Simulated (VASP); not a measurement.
Consider the following.

```
CELL_PARAMETERS angstrom
      4.82100     0.00000     0.00000
     -2.41050     4.17511     0.00000
      0.00000     0.00000     7.51184
ATOMIC_POSITIONS crystal
  Lu 0.33333 0.66667 0.24670
  Lu 0.66667 0.33333 0.75330
  Te 0.00000 0.00000 0.00000
  Te 0.33333 0.66667 0.64700
  Te 0.66667 0.33333 0.35300
```

Level of theory: PBE GGA, VASP's PBE PAW potentials (set 64) (plane waves; VASP). Run with 300 eV cut-off, 3×3×2 Γ-centred mesh, Fermi-Dirac smearing of 0.050 eV, potentials Lu_3 Te.

At this cut-off the stress carries a Pulay error, which pulls relaxed volumes low. Energy and stress use the plane-wave basis of the starting cell.

**Question.** The ions, cell shape and volume are relaxed. What does this cell relax into?

**Answer.** 
```
CELL_PARAMETERS angstrom
      4.36296     0.00000     0.00000
     -2.18148     3.77844     0.00000
      0.00000     0.00000    10.67719
ATOMIC_POSITIONS crystal
  Lu 0.33333 0.66667 0.18418
  Lu 0.66667 0.33333 0.81582
  Te 0.00000 0.00000 0.00000
  Te 0.33333 0.66667 0.67535
  Te 0.66667 0.33333 0.32465
```
Space group P-3m1 (164), at a tolerance of 0.03 Å.

**Question.** How do energy and volume change from the first to the last step?

**Answer.** The energy (σ→0) changes by -199.7 meV/atom and the volume by +16.4 %, in 41 ionic steps. The first 25 of them are listed here; the last step ends at -24.4912 eV and 176.02 Å³.

```csv
step,E(σ→0) (eV),max force (eV/Å),pressure (GPa),volume (Å³)
1,-23.4929,0.745,4.59,151.20
2,-23.6397,0.073,-2.27,170.97
3,-23.6872,0.229,-0.32,163.94
4,-23.7157,0.226,-0.21,163.55
5,-23.7682,0.322,0.34,162.17
6,-23.8137,0.800,2.15,158.47
7,-23.8378,1.164,6.25,147.70
8,-23.9021,1.209,4.63,152.36
9,-23.8774,1.188,5.77,149.03
10,-23.8827,1.172,5.71,149.09
11,-23.8969,1.118,5.53,149.28
12,-23.9165,1.002,5.18,149.63
13,-23.9154,0.723,4.48,150.23
14,-23.9236,0.862,4.81,149.96
15,-23.9381,0.848,4.64,150.33
16,-23.9788,0.808,4.17,151.46
17,-24.0484,0.729,3.25,153.73
18,-24.1421,0.619,1.58,158.30
19,-24.1685,0.790,-1.19,167.56
20,-24.1818,0.736,-0.27,164.17
21,-24.1935,0.705,-0.23,164.19
22,-24.2264,0.614,-0.12,164.23
23,-24.2814,0.441,0.11,164.32
24,-24.3516,0.403,0.67,164.49
25,-24.3466,0.472,2.03,164.83
```

The structure was generated: Lu2Te3 was put into an ordered model structure, which need not be its known phase. This run relaxes it. Symmetry was kept, so distortions that lower it aren't found. The k-mesh is coarse (spacing up to 0.55 per Å, 2π included), so the numbers may not be converged in it. The run is one of a series of settings (EDIFFG = -0.01, IBRION = 2, ISIF = 3, NSW = 50 against the base run), some of them coarse on purpose.
